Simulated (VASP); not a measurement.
Calculation: PBE GGA, VASP's PBE PAW potentials (set 64) (plane waves; VASP).

The input files of a VASP run:

### POSCAR
```
SnO
1.0
  3.7704460000   0.0000000000   0.0000000000
  0.0000000000   3.6933120000   0.0000000000
  0.0000000000   0.0000000000   4.7863180000
Sn O
2 2
Direct
  0.5000000000   0.0000000000   0.7620000000
  0.0000000000   0.5000000000   0.2380000000
  0.5000000000   0.5000000000   0.0000000000
  0.0231160000   0.0000000000   0.0000000000
```

**INCAR**
```
# general
SYSTEM =SnO
PREC   =Normal
ENCUT  =520
LREAL  =.False.   # projection in real space or not
LASPH  =.True.   # aspherical one-centre terms

# electronic loop
EDIFF  =1E-6
NELM   =100   # most electronic steps
ALGO   =Normal
LMAXMIX=4   # l cut-off of mixed one-centre charges

# smearing
ISMEAR =0   # Gaussian
SIGMA  =0.05   # width (eV)

# functional
GGA    =PE   # PBE

# ions
ISIF   =2   # forces and stress, cell fixed

# output
LWAVE  =.False.
LCHARG =.False.
```

**KPOINTS**
```
Regular mesh
0
gamma
  5 6 4
```

POTCAR, in this order: Sn_d O (PBE.64 set). Program: vasp_std.

Task: Predict the energy per atom (σ→0), pressure, largest force.

Result: 
| Property | Value |
|---|---|
| energy per atom (σ→0) | -5.617 eV/atom |
| pressure | 10.67 GPa |
| largest force | 1.305 eV/Å |

OSZICAR:
```
...
DAV:   9    -0.224661728900E+02    0.22732E-01   -0.18380E-01  3272   0.468E+00    0.240E-01
DAV:  10    -0.224678599179E+02   -0.16870E-02   -0.16862E-02  2984   0.123E+00    0.153E-01
DAV:  11    -0.224674401016E+02    0.41982E-03   -0.40002E-03  3400   0.696E-01    0.306E-02
DAV:  12    -0.224675134202E+02   -0.73319E-04   -0.58624E-04  2320   0.154E-01    0.479E-02
DAV:  13    -0.224674826391E+02    0.30781E-04   -0.16601E-04  3072   0.161E-01    0.566E-03
DAV:  14    -0.224674843328E+02   -0.16937E-05   -0.15855E-05  2952   0.370E-02    0.487E-03
DAV:  15    -0.224674839742E+02    0.35857E-06   -0.20865E-06  1880   0.128E-02
   1 F= -.22467484E+02 E0= -.22467484E+02  d E =-.477501E-06
```

The compound is SnO in a distorted litharge structure: the cell is strained so that a and b differ, and one O atom is moved off its ideal site along a. The cell was not relaxed at this level. The run is one of a series of settings (PREC = Normal against the base run), some of them coarse on purpose.
